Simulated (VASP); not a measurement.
A run of VASP 6.6.1 is set up as follows.

Contents of INCAR:

```
SYSTEM = CuW3
PREC = Accurate
ENCUT = 520
EDIFF = 1E-6
ISMEAR = 0
SIGMA = 0.1
LREAL = .False.
LASPH = .True.
NELM = 100
ALGO = Normal
ISIF = 2
LWAVE = .False.
LCHARG = .True.
GGA = PE
LELF = .True.
LVHAR = .True.
NBANDS = 34
```

The input KPOINTS:

```
regular mesh
0
Gamma
  4 4 4
  0 0 0
```

Contents of POSCAR:

```
CuW3
1.0
    0.0000000000      3.1257489452      3.1257489452
    3.1257489452      0.0000000000      3.1257489452
    3.1257489452      3.1257489452      0.0000000000
Cu W
1 3
Direct
    0.0000000000      0.0000000000      0.0000000000
    0.5000000000      0.5000000000      0.5000000000
    0.2500000000      0.2500000000      0.2500000000
    0.7500000000      0.7500000000      0.7500000000
```

Potentials or basis: VASP PAW PBE potentials, release 64 (Cu, W_sv).

Command:

```bash
$ cat potpaw_PBE.64/Cu/POTCAR potpaw_PBE.64/W_sv/POTCAR > POTCAR
$ mpirun -np 1 vasp_std > vasp.out
```

Problem. Predict the pressure.

Solution. 0.5 GPa.

Problem. What does it give for the band gap on the k mesh?

Solution. None (metal or under the smearing width).

Caveat: the k mesh is coarse (spacing up to 0.44 Å⁻¹), so the values aren't converged. Spin-orbit coupling is left out, which matters for the levels of W.

The PBE single point behind this (4 atoms in its input) took 20 s (wall time) on one MPI rank of Intel Xeon Platinum 8488C (Sapphire Rapids). The host was shared with other jobs, which can slow a run.
